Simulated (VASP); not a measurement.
A convergence study with VASP on C (graphite): one setting is varied, all else stays as given below, so the limit is that of these other settings.

```
C
1.0
    1.23000    -2.13042     0.00000
    1.23000     2.13042     0.00000
    0.00000     0.00000     6.71000
C
4
Direct
  0.00000   0.00000   0.25000
  0.00000   0.00000   0.75000
  0.33333   0.66667   0.25000
  0.66667   0.33333   0.75000
```

All values below come from LDA (Ceperley-Alder, Perdew-Zunger), VASP's LDA PAW potentials (set 64) (plane waves; VASP 6.6.1). The tightest run used: 700 eV cut-off, 24×24×8 Γ-centred mesh, tetrahedra with Blöchl corrections, potentials C.

| setting | E (eV/atom) | pressure (GPa) | irreducible k-points |
|---|---|---|---|
| 4×4×1 mesh | -10.1081 | -4.67 | 4 |
| 5×5×2 mesh | -10.1095 | -4.98 | 10 |
| 7×7×2 mesh | -10.1236 | -5.12 | 16 |
| 8×8×2 mesh | -10.1191 | -5.07 | 20 |
| 9×9×3 mesh | -10.1139 | -5.02 | 24 |

### Question
These are the cheaper rows. Estimate the results at 24×24×8 mesh, and how far the last row shown lies from them.

### Answer

```json
[
 {"quantity": "E (eV/atom)", "tightest run": "-10.1185", "last row shown is off by": "0.0046"},
 {"quantity": "pressure (GPa)", "tightest run": "-5.06", "last row shown is off by": "0.04"}
]
```

The compound is C in the graphite structure. The cell was not relaxed at this level.
